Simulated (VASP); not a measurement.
OSZICAR of a VASP run on WSe2:

File OSZICAR:
```
       N       E                     dE             d eps       ncg     rms          rms(c)
DAV:   1    -0.216140172963E+02   -0.21614E+02   -0.88295E-04   646   0.493E-01    0.126E-03
DAV:   2    -0.216140172307E+02    0.65595E-07   -0.66699E-08   533   0.209E-03    0.658E-04
DAV:   3    -0.216140172932E+02   -0.62512E-07   -0.97210E-09   335   0.104E-03    0.216E-04
DAV:   4    -0.216140173109E+02   -0.17697E-07   -0.35578E-09   326   0.562E-04
   1 F= -.22624608E+02 E0= -.22624608E+02  d E =-.306860E-19
```

Which electronic solver shows in the log?

It is blocked Davidson (ALGO = Normal, or the opening steps of other solvers). The INCAR had ALGO = Normal.

Can the final energy be trusted as converged?

The run converged. It stopped with EDIFF = 1E-6, NELM = 100 (PBE GGA with D3 dispersion (Becke-Johnson damping), plane waves, VASP's PBE PAW potentials (set 64)).

The cell is a sheet with vacuum, built from WSe2 (2H layered).
